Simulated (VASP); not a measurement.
VASP runs on Te (a trial cell in the graphite structure) share one base input (PBE GGA, plane waves, VASP's PBE PAW potentials (set 64)) and change the settings named in each case.

### KPOINTS
```
Automatic mesh
0
Gamma
5 5 2
0 0 0
```

**POSCAR**
```
Te
1
    4.7804600000     0.0000000000     0.0000000000
   -2.3902300000     4.1400000000     0.0000000000
    0.0000000000     0.0000000000    13.0201580000
Te
4
Direct
  0.0000000000   0.0000000000   0.2500000000
  0.0000000000   0.0000000000   0.7500000000
  0.3333330000   0.6666670000   0.2500000000
  0.6666670000   0.3333330000   0.7500000000
```

INCAR:
```
SYSTEM = Te
PREC = Accurate
ENCUT = 400
EDIFF = 1E-6
NELM = 100
ALGO = Normal
LREAL = .FALSE.
LASPH = .TRUE.
ISMEAR = 0
SIGMA = 0.05
GGA = PE
LMAXMIX = 4
LWAVE = .FALSE.
LCHARG = .FALSE.
ISIF = 2
```

POTCAR, in this order: Te (PBE.64 set). Program: vasp_std.

```tsv
change	E(σ→0) (eV/atom)	−TS (eV)	electronic steps
base run	-2.5005	-0.0193	12
NBANDS = 13	[?]	[?]	48
NBANDS = 14	-2.5005	-0.0193	12
NBANDS = 20	-2.5005	-0.0193	13
NBANDS = 32	-2.5005	-0.0193	13
```

Question: Some entries are withheld; supply them.

Answer: 
- NBANDS = 13, E(σ→0) (eV/atom): -2.4968
- NBANDS = 13, −TS (eV): -0.0158

Unless said otherwise, spin-orbit coupling is left out, though it shifts the bands of the heavy elements here.

Left out are runs that ran out of time, are held back, or changed the cell or the kind of run, fixed moments of cells without a moment, rows past the twelfth, gaps on odd meshes, pressures of charged cells and columns that move by less than the noise.

The cell is a hypothetical layered crystal with two flat, evenly spaced honeycomb layers per cell, built from a generated structure.
